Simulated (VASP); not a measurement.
All values below come from RPBE GGA with D3 dispersion (zero damping), VASP's PBE PAW potentials (set 64) (plane waves; VASP 6.6.1).

Input for VASP

**POSCAR**
```
Dy
1
    3.7134320000     0.0000000000     0.0000000000
   -1.8567160000     3.2159260000     0.0000000000
    0.0000000000     0.0000000000     5.6879690000
Dy
2
Direct
  0.3333330000   0.6666670000   0.2500000000
  0.6666670000   0.3333330000   0.7500000000
```

**KPOINTS**
```
Automatic mesh
0
Gamma
10 10 6
0 0 0
```

**INCAR**
```
ALGO  =  Normal
EDIFF  =  1E-6
ENCUT  =  300
GGA  =  RP
ISIF  =  2
ISMEAR  =  0
ISPIN  =  2
IVDW  =  11
LASPH  =  .TRUE.
LCHARG  =  .FALSE.
LMAXMIX  =  6
LORBIT  =  11
LREAL  =  .FALSE.
LWAVE  =  .FALSE.
NELM  =  100
PREC  =  Accurate
SIGMA  =  0.2
SYSTEM  =  Dy
```

POTCAR, in this order: Dy (PBE.64 set). Program: vasp_std. The INCAR's line for the spin-polarised start is left out here.

The run has a ferromagnetic start, with no Hubbard U and no spin–orbit coupling.

Task: Predict the energy per atom (σ→0), cell moment, dispersion energy, band gap (on the k-mesh).

Result: 
The energy per atom (σ→0) comes out as -8.008 eV/atom. The cell moment is 9.80 μB. The dispersion energy is -0.914 eV per cell of two atoms and the band gap (on the k-mesh) is none (metal, semimetal or under 0.01 eV).

### OSZICAR
```
...
DAV:  23    -0.152181213532E+02    0.74863E-05   -0.32450E-06  6636   0.160E-02    0.474E-01
DAV:  24    -0.152181378337E+02   -0.16481E-04   -0.74883E-05  8675   0.196E-01    0.279E-01
DAV:  25    -0.152181606240E+02   -0.22790E-04   -0.45992E-05  9711   0.788E-02    0.261E-01
DAV:  26    -0.152181678485E+02   -0.72245E-05   -0.18559E-05 10504   0.559E-02    0.214E-01
DAV:  27    -0.152181709708E+02   -0.31223E-05   -0.10859E-05  9217   0.434E-02    0.137E-01
DAV:  28    -0.152181757530E+02   -0.47821E-05   -0.40113E-06  7443   0.199E-02    0.617E-02
DAV:  29    -0.152181762333E+02   -0.48039E-06   -0.69671E-07  4188   0.107E-02
   1 F= -.16132409E+02 E0= -.16016538E+02  d E =-.231742E+00  mag=     9.8027
```

The structure comes from a computed database's Dy entry; how it stands against other phases isn't given here. The cell was not relaxed at this level. The 4f electrons are in the valence, and without a U this GGA leaves partly filled 4f bands at the Fermi level, a poor picture of dysprosium's localised 4f shell. The moment is spin only and lacks the large orbital part. The run is one of a series of settings (GGA = RP, IVDW = 11 against the base run), some of them coarse on purpose.
